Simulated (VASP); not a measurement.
VASP runs on NbTl3Se4 (space group I-43m) share one base input (PBEsol GGA, plane waves, VASP's PBE PAW potentials (set 64)) and change the settings named in each case.

**INCAR**
```
! general
SYSTEM  = NbTl3Se4
PREC    = Accurate
ENCUT   = 300   ! plane-wave cut-off (eV)
LREAL   = F   ! projection in real space or not
LASPH   = T

! electronic loop
EDIFF   = 1E-6   ! SCF stop (eV)
NELM    = 100   ! most electronic steps
ALGO    = Normal   ! blocked Davidson
LMAXMIX = 4   ! l cut-off of mixed one-centre charges

! smearing
ISMEAR  = 0
SIGMA   = 0.01   ! width (eV)

! functional
GGA     = PS

! ions
ISIF    = 2

! output
LWAVE   = F
LCHARG  = F
```

### KPOINTS
```
Automatic mesh
0
Gamma
3 3 3
0 0 0
```

POSCAR:
```
NbTl3Se4
1
   -3.9787550000     3.9787550000     3.9787550000
    3.9787550000    -3.9787550000     3.9787550000
    3.9787550000     3.9787550000    -3.9787550000
Nb Tl Se
1 3 4
Direct
  0.0000000000   0.0000000000   0.0000000000
  0.5000000000   0.5000000000   0.0000000000
  0.0000000000   0.5000000000   0.5000000000
  0.5000000000   0.0000000000   0.5000000000
  0.6497000000   0.6497000000   0.6497000000
  0.3503000000   0.0000000000   0.0000000000
  0.0000000000   0.0000000000   0.3503000000
  0.0000000000   0.3503000000   0.0000000000
```

POTCAR, in this order: Nb_sv Tl_d Se (PBE.64 set). Program: vasp_std.

```csv
change,E(σ→0) (eV/atom),pressure (GPa),largest force (eV/Å)
base run,-4.7885,-1.94,0.134
"GGA removed, POTCAR Nb_sv Tl_d Se (LDA.64 set)",-5.0361,-3.38,0.282
"GGA_COMPAT = .FALSE., LNONCOLLINEAR = .TRUE., LSORBIT = .TRUE., MAGMOM = 0.0 0.0 0.0 0.0 0.0 0.0 0.0 0.0 0.0 0.0 0.0 0.0 0.0 0.0 0.0 0.0 0.0 0.0 0.0 0.0 0.0 0.0 0.0 0.0, program vasp_ncl",-4.8878,-2.05,0.120
KPOINTS 7×7×7 Γ-centred mesh,-4.7863,-1.91,0.141
"LDAU = .TRUE., LDAUJ = 0 0 0, LDAUL = 2 -1 -1, LDAUTYPE = 2, LDAUU = 6.0 0 0",-4.1439,-0.75,0.392
```
 Energies of different potentials or functionals have different zeros.  Unless said otherwise, spin-orbit coupling is left out, though it shifts the bands of the heavy elements here. At 300 eV the pressure can carry a Pulay error.

Left out are runs that ran out of time, are held back, or changed the cell or the kind of run, fixed moments of cells without a moment, rows past the twelfth, gaps on odd meshes, pressures of charged cells and columns that move by less than the noise.

The structure comes from a computed database's NbTl3Se4 entry (I-43m); how it stands against other phases isn't given here. The cell was not relaxed at this level, forces remain on its atoms.
